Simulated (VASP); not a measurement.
# MnSi with PBEsol + D3(BJ) + U: from relaxation to properties, part 5 of 11

Aim: relax MnSi with PBEsol + D3(BJ) + U, compute its properties on that cell and hold them against experiment. The start is a cell from a database of measured crystal structures.

VASP 6.6.1; PBEsol with D3(BJ), DFT+U (Mn d 5 eV), spin-polarised from a ferromagnetic start; plane waves and PAW (Mn_pv, Si).

Still holding for the runs below: The magnetic state follows from one typed start and may not be the lowest. The k-mesh is coarse for a metal. A U on the itinerant d states of such a compound is hard to justify; it moves the bands at the Fermi level and favours large moments.

So far, moment of the cell, from the last line of the log (μB): step 2 (relaxing cell and atoms (PBEsol + D3(BJ) + U)) 15.3; step 3 (second relaxation) 15.2; step 4 (single point with fields (PBEsol + D3(BJ) + U)) 15.2.

The database entry behind the starting cell differs from later determinations by our own check (0.1 to 0.3 % short, probably kX units), so it need not match the best structure at ambient conditions.

### 5. Band structure (PBEsol + D3(BJ) + U)

Levels along the symmetry lines show where the bands peak and cross; KPOINTS_OPT computes them in the converged potential.

File INCAR:

```
SYSTEM = MnSi
PREC = Accurate
ENCUT = 400
EDIFF = 1E-06
NELM = 100
ISMEAR = 0
SIGMA = 0.05
LREAL = .FALSE.
ALGO = Normal
GGA = PS
IVDW = 12
NBANDS = 68
ISPIN = 2
MAGMOM = 4.054 4.054 4.054 4.054 -0.135 -0.135 -0.135 -0.135
LDAU = .TRUE.
LDAUTYPE = 2
LDAUL = 2 -1
LDAUU = 5 0
LDAUJ = 0 0
LDAUPRINT = 1
LASPH = .TRUE.
LMAXMIX = 4
LORBIT = 11
LWAVE = .FALSE.
LCHARG = .FALSE.
KPAR = 4
```

File POSCAR:

```
MnSi
1.0
    4.9185506269      0.0000000000      0.0000000000
    0.0000000000      4.9185506269      0.0000000000
    0.0000000000      0.0000000000      4.9185506269
Mn Si
4 4
Direct
    0.1474344538      0.1474344538      0.1474344538
    0.3525655462      0.8525655462      0.6474344538
    0.6474344538      0.3525655462      0.8525655462
    0.8525655462      0.6474344538      0.3525655462
    0.8459771784      0.8459771784      0.8459771784
    0.6540228216      0.1540228216      0.3459771784
    0.3459771784      0.6540228216      0.1540228216
    0.1540228216      0.3459771784      0.6540228216
```

File KPOINTS:

```
Automatic mesh
0
Gamma
5 5 5
0 0 0
```

File KPOINTS_OPT:

```
Line mode
12
Line-mode
Reciprocal
  0.00000000   0.00000000   0.00000000 GAMMA
  0.00000000   0.50000000   0.00000000 X

  0.00000000   0.50000000   0.00000000 X
  0.50000000   0.50000000   0.00000000 M

  0.50000000   0.50000000   0.00000000 M
  0.00000000   0.00000000   0.00000000 GAMMA

  0.00000000   0.00000000   0.00000000 GAMMA
  0.50000000   0.50000000   0.50000000 R

  0.50000000   0.50000000   0.50000000 R
  0.00000000   0.50000000   0.00000000 X

  0.50000000   0.50000000   0.00000000 M
  0.50000000   0.50000000   0.50000000 R
```

PAW data sets: Mn_pv and Si (PBE family, release 64).

Launch:

```
mpirun -np 4 vasp_std
```

What it wrote:

```text
[... set-up lines as in an earlier step ...]
 entering main loop
       N       E                     dE             d eps       ncg     rms          rms(c)
DAV:   1     0.669944636106E+03    0.66994E+03   -0.28910E+04  3072   0.929E+02
DAV:   2    -0.398850915988E+00   -0.67034E+03   -0.62288E+03  2992   0.309E+02
DAV:   3    -0.492401432215E+02   -0.48841E+02   -0.46611E+02  3300   0.956E+01
DAV:   4    -0.502398968657E+02   -0.99975E+00   -0.99333E+00  3392   0.133E+01
DAV:   5    -0.502534390520E+02   -0.13542E-01   -0.13539E-01  3384   0.166E+00    0.261E+01
DAV:   6    -0.516756910105E+02   -0.14223E+01   -0.29640E+01  3324   0.474E+01    0.331E+01
DAV:   7    -0.490080001760E+02    0.26677E+01   -0.79387E+00  3320   0.224E+01    0.117E+01
DAV:   8    -0.492187068669E+02   -0.21071E+00   -0.59922E-01  3584   0.386E+00    0.730E+00
DAV:   9    -0.491271813483E+02    0.91526E-01   -0.21249E-01  3668   0.266E+00    0.428E+00
DAV:  10    -0.492292320413E+02   -0.10205E+00   -0.54524E-02  3376   0.143E+00    0.192E+00
DAV:  11    -0.492402961855E+02   -0.11064E-01   -0.22972E-02  3500   0.865E-01    0.405E-01
DAV:  12    -0.492407234797E+02   -0.42729E-03   -0.37524E-03  3356   0.229E-01    0.222E-01
DAV:  13    -0.492407720228E+02   -0.48543E-04   -0.12437E-04  3652   0.610E-02    0.907E-02
DAV:  14    -0.492407451907E+02    0.26832E-04   -0.55138E-05  3420   0.424E-02    0.451E-02
DAV:  15    -0.492407480527E+02   -0.28620E-05   -0.99035E-06  3160   0.128E-02    0.157E-02
DAV:  16    -0.492407500989E+02   -0.20463E-05   -0.20374E-06  2724   0.799E-03    0.996E-03
DAV:  17    -0.492407505154E+02   -0.41643E-06   -0.46616E-07  1720   0.331E-03
   1 F= -.51701687E+02 E0= -.51699833E+02  d E =-.370767E-02  mag=    15.2410
 Start KPOINTS_OPT (optional k-point list driver)
k-point batch [1-11\72]
       N       E                     dE             ncg
DAV:   1    -0.349805929653E+03   -0.62306E+04     3080
DAV:   2    -0.758959123156E+04   -0.72398E+04     3000
DAV:   3    -0.811786479975E+04   -0.52827E+03     3320
DAV:   4    -0.812829959036E+04   -0.10435E+02     3448
DAV:   5    -0.812844888526E+04   -0.14929E+00     3368
DAV:   6    -0.812845285022E+04   -0.39650E-02     3376
DAV:   7    -0.812845300024E+04   -0.15001E-03     3432
DAV:   8    -0.812845300703E+04   -0.67918E-05     3036
DAV:   9    -0.812845300737E+04   -0.33844E-06     2280
[...]
k-point batch [67-72\72]
       N       E                     dE             ncg
DAV:   1     0.834345818142E+04   -0.11139E+05     1680
DAV:   2     0.433059483569E+04   -0.40129E+04     1632
DAV:   3     0.403517592128E+04   -0.29542E+03     1808
DAV:   4     0.402863087416E+04   -0.65450E+01     1776
DAV:   5     0.402853981839E+04   -0.91056E-01     1832
DAV:   6     0.402853746667E+04   -0.23517E-02     1768
DAV:   7     0.402853737823E+04   -0.88442E-04     1848
DAV:   8     0.402853737417E+04   -0.40558E-05     1672
DAV:   9     0.402853737399E+04   -0.18662E-06     1152
```

The job ended after 2.2 min (4 MPI ranks of Intel Xeon Platinum 8488C (Sapphire Rapids), shared host; peak memory 1.3 GiB; 8.9 min of CPU time).

Parts of OUTCAR (step 5):

```text
   k-points           NKPTS =     11   k-points in BZ     NKDIM =     11   number of bands    NBANDS=     68

   NELECT =      68.0000    total number of electrons

atom =   1  type =  1  l = 2

 onsite density matrix

spin component  1

  0.9056 -0.0065 -0.0017 -0.0065  0.0006
 -0.0065  0.9056  0.0004 -0.0065 -0.0018
 -0.0017  0.0004  0.9000  0.0014 -0.0000
 -0.0065 -0.0065  0.0014  0.9056  0.0012
  0.0006 -0.0018 -0.0000  0.0012  0.9000

spin component  2

 occupancies and eigenvectors

  o =  0.0737  v =  0.0000  0.0000  0.0000  0.0000  0.0000 -0.6352 -0.0959 -0.2214  0.7311  0.0613      0.0000  0.0000  0.0000  0.0000  0.0000  0.0000  0.0000  0.0000  0.0000  0.0000
  o =  0.0737  v =  0.0000  0.0000  0.0000  0.0000  0.0000 -0.4775  0.7888  0.0613 -0.3114  0.2214      0.0000  0.0000  0.0000  0.0000  0.0000  0.0000  0.0000  0.0000  0.0000  0.0000
  o =  0.1057  v =  0.0000  0.0000  0.0000  0.0000  0.0000 -0.5774 -0.5774 -0.0000 -0.5774 -0.0000      0.0000  0.0000  0.0000  0.0000  0.0000  0.0000  0.0000  0.0000  0.0000  0.0000
  o =  0.1124  v =  0.0000  0.0000  0.0000  0.0000  0.0000  0.1866 -0.1101 -0.5110 -0.0765  0.8283      0.0000  0.0000  0.0000  0.0000  0.0000  0.0000  0.0000  0.0000  0.0000  0.0000
  o =  0.1124  v =  0.0000  0.0000  0.0000  0.0000  0.0000 -0.0194 -0.1519  0.8283  0.1713  0.5110      0.0000  0.0000  0.0000  0.0000  0.0000  0.0000  0.0000  0.0000  0.0000  0.0000
  o =  0.8927  v =  0.5774  0.5774  0.0000  0.5774  0.0000  0.0000  0.0000  0.0000  0.0000  0.0000      0.0000  0.0000  0.0000  0.0000  0.0000  0.0000  0.0000  0.0000  0.0000  0.0000
  o =  0.8996  v =  0.1155  0.0150  0.9390 -0.1305  0.2960  0.0000  0.0000  0.0000  0.0000  0.0000      0.0000  0.0000  0.0000  0.0000  0.0000  0.0000  0.0000  0.0000  0.0000  0.0000
  o =  0.8996  v =  0.0840 -0.1421  0.2960  0.0580 -0.9390  0.0000  0.0000  0.0000  0.0000  0.0000      0.0000  0.0000  0.0000  0.0000  0.0000  0.0000  0.0000  0.0000  0.0000  0.0000
  o =  0.9125  v = -0.7932  0.5100  0.1546  0.2832 -0.0819  0.0000  0.0000  0.0000  0.0000  0.0000      0.0000  0.0000  0.0000  0.0000  0.0000  0.0000  0.0000  0.0000  0.0000  0.0000
  o =  0.9125  v = -0.1309 -0.6215  0.0819  0.7524  0.1546  0.0000  0.0000  0.0000  0.0000  0.0000      0.0000  0.0000  0.0000  0.0000  0.0000  0.0000  0.0000  0.0000  0.0000  0.0000

atom =   2  type =  1  l = 2

 onsite density matrix

spin component  1

  0.9056  0.0065 -0.0017  0.0065  0.0006
  0.0065  0.9056 -0.0004 -0.0065  0.0018
 -0.0017 -0.0004  0.9000 -0.0014 -0.0000
  0.0065 -0.0065 -0.0014  0.9056 -0.0012
  0.0006  0.0018 -0.0000 -0.0012  0.9000

spin component  2

  0.0857 -0.0100 -0.0043 -0.0100  0.0056
 -0.0100  0.0857  0.0027  0.0100  0.0065
 -0.0043  0.0027  0.1103 -0.0070  0.0000
 -0.0100  0.0100 -0.0070  0.0857 -0.0009
  0.0056  0.0065  0.0000 -0.0009  0.1103

 occupancies and eigenvectors

  o =  0.0737  v =  0.0000  0.0000  0.0000  0.0000  0.0000  0.7669  0.2031  0.1830  0.5638 -0.1389      0.0000  0.0000  0.0000  0.0000  0.0000  0.0000  0.0000  0.0000  0.0000  0.0000
  o =  0.0737  v =  0.0000  0.0000  0.0000  0.0000  0.0000  0.2082  0.7683 -0.1389 -0.5600 -0.1830      0.0000  0.0000  0.0000  0.0000  0.0000  0.0000  0.0000  0.0000  0.0000  0.0000
  o =  0.1057  v =  0.0000  0.0000  0.0000  0.0000  0.0000  0.5774 -0.5774  0.0000 -0.5774  0.0000      0.0000  0.0000  0.0000  0.0000  0.0000  0.0000  0.0000  0.0000  0.0000  0.0000
  o =  0.1124  v =  0.0000  0.0000  0.0000  0.0000  0.0000 -0.1817 -0.0502  0.7677 -0.1314 -0.5982      0.0000  0.0000  0.0000  0.0000  0.0000  0.0000  0.0000  0.0000  0.0000  0.0000
  o =  0.1124  v =  0.0000  0.0000  0.0000  0.0000  0.0000  0.0469  0.1808  0.5982 -0.1339  0.7677      0.0000  0.0000  0.0000  0.0000  0.0000  0.0000  0.0000  0.0000  0.0000  0.0000
  o =  0.8927  v = -0.5774  0.5774  0.0000  0.5774 -0.0000  0.0000  0.0000  0.0000  0.0000  0.0000      0.0000  0.0000  0.0000  0.0000  0.0000  0.0000  0.0000  0.0000  0.0000  0.0000
[...]
o =  0.9125  v = -0.4310 -0.8032 -0.0420 -0.3722  0.1698  0.0000  0.0000  0.0000  0.0000  0.0000      0.0000  0.0000  0.0000  0.0000  0.0000  0.0000  0.0000  0.0000  0.0000  0.0000

atom =   4  type =  1  l = 2

 onsite density matrix

spin component  1

  0.9056 -0.0065  0.0017  0.0065 -0.0006
 -0.0065  0.9056 -0.0004  0.0065  0.0018
  0.0017 -0.0004  0.9000  0.0014  0.0000
  0.0065  0.0065  0.0014  0.9056  0.0012
 -0.0006  0.0018  0.0000  0.0012  0.9000

spin component  2

 occupancies and eigenvectors

  o =  0.0737  v =  0.0000  0.0000  0.0000  0.0000  0.0000  0.0502 -0.7119  0.1728 -0.6617  0.1514      0.0000  0.0000  0.0000  0.0000  0.0000  0.0000  0.0000  0.0000  0.0000  0.0000
  o =  0.0737  v =  0.0000  0.0000  0.0000  0.0000  0.0000  0.7931 -0.3531 -0.1514  0.4400  0.1728      0.0000  0.0000  0.0000  0.0000  0.0000  0.0000  0.0000  0.0000  0.0000  0.0000
  o =  0.1057  v =  0.0000  0.0000  0.0000  0.0000  0.0000  0.5774  0.5774  0.0000 -0.5774  0.0000      0.0000  0.0000  0.0000  0.0000  0.0000  0.0000  0.0000  0.0000  0.0000  0.0000
  o =  0.1124  v =  0.0000  0.0000  0.0000  0.0000  0.0000 -0.1410  0.1777  0.0627  0.0367  0.9712      0.0000  0.0000  0.0000  0.0000  0.0000  0.0000  0.0000  0.0000  0.0000  0.0000
  o =  0.1124  v =  0.0000  0.0000  0.0000  0.0000  0.0000  0.1238  0.0602  0.9712  0.1840 -0.0627      0.0000  0.0000  0.0000  0.0000  0.0000  0.0000  0.0000  0.0000  0.0000  0.0000
  o =  0.8927  v = -0.5774 -0.5774 -0.0000  0.5774  0.0000  0.0000  0.0000  0.0000  0.0000  0.0000      0.0000  0.0000  0.0000  0.0000  0.0000  0.0000  0.0000  0.0000  0.0000  0.0000
  o =  0.8996  v =  0.1425 -0.0622 -0.9539  0.0803  0.2438  0.0000  0.0000  0.0000  0.0000  0.0000      0.0000  0.0000  0.0000  0.0000  0.0000  0.0000  0.0000  0.0000  0.0000  0.0000
  o =  0.8996  v =  0.0104 -0.1286  0.2438 -0.1182  0.9539  0.0000  0.0000  0.0000  0.0000  0.0000      0.0000  0.0000  0.0000  0.0000  0.0000  0.0000  0.0000  0.0000  0.0000  0.0000
  o =  0.9125  v =  0.8010 -0.4596  0.1606  0.3414 -0.0695  0.0000  0.0000  0.0000  0.0000  0.0000      0.0000  0.0000  0.0000  0.0000  0.0000  0.0000  0.0000  0.0000  0.0000  0.0000
  o =  0.9125  v = -0.0682 -0.6596 -0.0695 -0.7278 -0.1606  0.0000  0.0000  0.0000  0.0000  0.0000      0.0000  0.0000  0.0000  0.0000  0.0000  0.0000  0.0000  0.0000  0.0000  0.0000

 E-fermi :   8.8380

 spin component 1
 k-point     1 :       0.0000    0.0000    0.0000
  band No.  band energies     occupation
    ...
     38       5.7056      1.00000
     39       5.7056      1.00000
     40       8.7799      0.95001
     41       8.7799      0.95001
     42       8.7799      0.95001
     43       9.6339      0.00000
     44       9.6339      0.00000
     45      10.2121      0.00000
     46      10.2121      0.00000
     47      10.2121      0.00000
    ...

 k-point     2 :       0.2000    0.0000    0.0000
  band No.  band energies     occupation
    ...
     39       7.2433      1.00000
     40       7.6658      1.00000
     41       8.0445      1.00000
     42       8.5279      1.00000
     43       8.7768      0.95829
     44      10.0883      0.00000
     45      10.5353      0.00000
     46      10.6080      0.00000
     47      11.0291      0.00000
     48      12.0839      0.00000
    ...

 Edisp (eV)   -2.46094

  Total       0.01829     0.01829     0.01829    -0.00000     0.00000     0.00000
  in kB       0.24629     0.24629     0.24629    -0.00000     0.00000     0.00000
  external pressure =        0.25 kB  Pullay stress =        0.00 kB

 POSITION                                       TOTAL-FORCE (eV/Angst)
 -----------------------------------------------------------------------------------
      0.72516      0.72516      0.72516        -0.000483     -0.000483     -0.000483
      1.73411      4.19339      3.18444         0.000483      0.000483     -0.000483
      3.18444      1.73411      4.19339        -0.000483      0.000483      0.000483
      4.19339      3.18444      1.73411         0.000483     -0.000483      0.000483
      4.16098      4.16098      4.16098        -0.001799     -0.001799     -0.001799
      3.21684      0.75757      1.70171         0.001799      0.001799     -0.001799
      1.70171      3.21684      0.75757        -0.001799      0.001799      0.001799
      0.75757      1.70171      3.21684         0.001799     -0.001799      0.001799
 -----------------------------------------------------------------------------------
    total drift:                                0.000000     -0.000000      0.000000

  FREE ENERGIE OF THE ION-ELECTRON SYSTEM (eV)
  ---------------------------------------------------
  free  energy   TOTEN  =       -51.7016872138 eV

  energy  without entropy=      -51.6979795388  energy(sigma->0) =      -51.69983338

[... 12 parts as in an earlier step ...]

[... 12 further parts left out ...]
```

This step gave:

```yaml
bands: 68
pressure: 0.02463 GPa
```

Spin up. The electronic bands at the labelled points (eV, zero at the Fermi level; # counts the bands kept):

| point | #27 | #28 | #29 | #30 | #31 | #32 | #33 | #34 |
| --- | --- | --- | --- | --- | --- | --- | --- | --- |
| Γ | -3.13 | -0.06 | -0.06 | -0.06 | 0.80 | 0.80 | 1.37 | 1.37 |
| 0.45 of the way | -1.39 | -1.26 | -0.91 | -0.49 | -0.13 | 1.33 | 1.77 | 1.83 |
| X | -1.71 | -1.71 | -1.40 | -1.40 | 1.71 | 1.71 | 2.23 | 2.23 |
| 0.55 of the way | -1.73 | -1.73 | -0.16 | -0.16 | 0.35 | 0.35 | 1.47 | 1.47 |
| M | -2.00 | -2.00 | -0.89 | -0.89 | 0.04 | 0.04 | 3.25 | 3.25 |
| 0.55 of the way | -1.55 | -1.31 | -0.77 | -0.18 | 0.04 | 0.55 | 1.70 | 2.16 |
| Γ | -3.13 | -0.06 | -0.06 | -0.06 | 0.80 | 0.80 | 1.37 | 1.37 |
| 0.55 of the way | -2.83 | -1.10 | -0.70 | 0.36 | 1.02 | 1.67 | 1.84 | 2.22 |
| R | -3.60 | -3.60 | 2.87 | 2.87 | 2.87 | 2.87 | 3.62 | 3.62 |
| 0.55 of the way | -1.71 | -1.71 | -0.29 | -0.29 | 1.15 | 1.15 | 2.65 | 2.65 |
| X | -1.71 | -1.71 | -1.40 | -1.40 | 1.71 | 1.71 | 2.23 | 2.23 |
| jump to M | -2.00 | -2.00 | -0.89 | -0.89 | 0.04 | 0.04 | 3.25 | 3.25 |
| 0.45 of the way | -2.96 | -2.96 | 0.56 | 0.56 | 1.69 | 1.69 | 3.53 | 3.53 |
| R | -3.60 | -3.60 | 2.87 | 2.87 | 2.87 | 2.87 | 3.62 | 3.62 |

Of the projections kept (Mn, Si), the largest for each band there; the rest of the weight can lie on other orbitals:

| point | #27 | #28 | #29 | #30 | #31 | #32 | #33 | #34 |
| --- | --- | --- | --- | --- | --- | --- | --- | --- |
| Γ | Mn 0.86 | Si 0.60 | Si 0.60 | Si 0.60 | Mn 0.55 | Mn 0.55 | Mn 0.59 | Mn 0.59 |
| X | Mn 0.77 | Mn 0.77 | Mn 0.74 | Mn 0.74 | Si 0.57 | Si 0.57 | Si 0.53 | Si 0.53 |
| M | Mn 0.63 | Mn 0.63 | Mn 0.64 | Mn 0.64 | Mn 0.67 | Mn 0.67 | Si 0.59 | Si 0.59 |
| Γ | Mn 0.86 | Si 0.60 | Si 0.60 | Si 0.60 | Mn 0.55 | Mn 0.55 | Mn 0.59 | Mn 0.59 |
| R | Mn 0.93 | Mn 0.93 | Si 0.82 | Si 0.82 | Si 0.82 | Si 0.82 | Si 0.71 | Si 0.71 |
| X | Mn 0.77 | Mn 0.77 | Mn 0.74 | Mn 0.74 | Si 0.57 | Si 0.57 | Si 0.53 | Si 0.53 |

Spin down. Electronic bands along the path, in eV, zero at the Fermi level; # counts the bands kept:

| point | #11 | #12 | #13 | #14 | #15 | #16 | #17 | #18 |
| --- | --- | --- | --- | --- | --- | --- | --- | --- |
| Γ | -1.40 | -1.40 | -0.70 | -0.70 | -0.70 | -0.61 | 0.37 | 0.37 |
| 0.45 of the way | -1.76 | -1.02 | -0.83 | -0.36 | -0.19 | -0.11 | 0.34 | 0.49 |
| X | -1.49 | -1.49 | -0.29 | -0.29 | -0.04 | -0.04 | 0.45 | 0.45 |
| 0.55 of the way | -1.85 | -1.85 | -0.87 | -0.87 | 0.37 | 0.37 | 1.07 | 1.07 |
| M | -2.34 | -2.34 | -0.30 | -0.30 | 0.61 | 0.61 | 1.49 | 1.49 |
| 0.55 of the way | -1.85 | -1.45 | -0.76 | -0.46 | 0.03 | 0.16 | 0.49 | 0.53 |
| Γ | -1.40 | -1.40 | -0.70 | -0.70 | -0.70 | -0.61 | 0.37 | 0.37 |
| 0.55 of the way | -1.63 | -0.94 | -0.61 | -0.49 | -0.21 | 0.37 | 1.13 | 1.15 |
| R | -0.19 | -0.19 | -0.14 | -0.14 | -0.14 | -0.14 | 2.03 | 2.03 |
| 0.55 of the way | -1.17 | -1.17 | -0.61 | -0.61 | 0.24 | 0.24 | 1.16 | 1.16 |
| X | -1.49 | -1.49 | -0.29 | -0.29 | -0.04 | -0.04 | 0.45 | 0.45 |
| jump to M | -2.34 | -2.34 | -0.30 | -0.30 | 0.61 | 0.61 | 1.49 | 1.49 |
| 0.45 of the way | -1.28 | -1.28 | -0.20 | -0.20 | 0.44 | 0.44 | 1.67 | 1.67 |
| R | -0.19 | -0.19 | -0.14 | -0.14 | -0.14 | -0.14 | 2.03 | 2.03 |

Of the projections kept (Mn, Si), the largest for each band there; the rest of the weight can lie on other orbitals:

| point | #11 | #12 | #13 | #14 | #15 | #16 | #17 | #18 |
| --- | --- | --- | --- | --- | --- | --- | --- | --- |
| Γ | Mn 0.55 | Mn 0.55 | Mn 0.67 | Mn 0.67 | Mn 0.67 | Mn 0.73 | Mn 0.97 | Mn 0.97 |
| X | Mn 0.58 | Mn 0.58 | Mn 0.73 | Mn 0.73 | Mn 0.78 | Mn 0.78 | Mn 0.85 | Mn 0.85 |
| M | Mn 0.54 | Mn 0.54 | Mn 0.82 | Mn 0.82 | Mn 0.79 | Mn 0.79 | Mn 0.91 | Mn 0.91 |
| Γ | Mn 0.55 | Mn 0.55 | Mn 0.67 | Mn 0.67 | Mn 0.67 | Mn 0.73 | Mn 0.97 | Mn 0.97 |
| R | Mn 0.79 | Mn 0.79 | Mn 0.73 | Mn 0.73 | Mn 0.73 | Mn 0.73 | Mn 0.93 | Mn 0.93 |
| X | Mn 0.58 | Mn 0.58 | Mn 0.73 | Mn 0.73 | Mn 0.78 | Mn 0.78 | Mn 0.85 | Mn 0.85 |

There is no gap at this level.

Spin up: of the bands kept, 3 cross the Fermi level on this path. Spin down: of the bands kept, 2 cross the Fermi level on this path.

(Part 5 of 11 ends here.)

[Lines on the potential files, build, host, timing and source positions are cut from VASP's logs without a mark.]

[Logs are printed without paths, hosts, clocks, repeated set-up lines and the standing remarks that a program may print on its own settings, such as how far it seeks lower states.]

[Hosts, paths, dates, database ids (printed as entryN), source tags and the programs' standing remarks are cut or masked in the printed files.]

[A measured line is paired with the nearest computed mode of its activity, which favours agreement.]

[In band tables of VASP the shares of atoms and orbitals are scaled to a sum of 1 inside the atoms' spheres.]
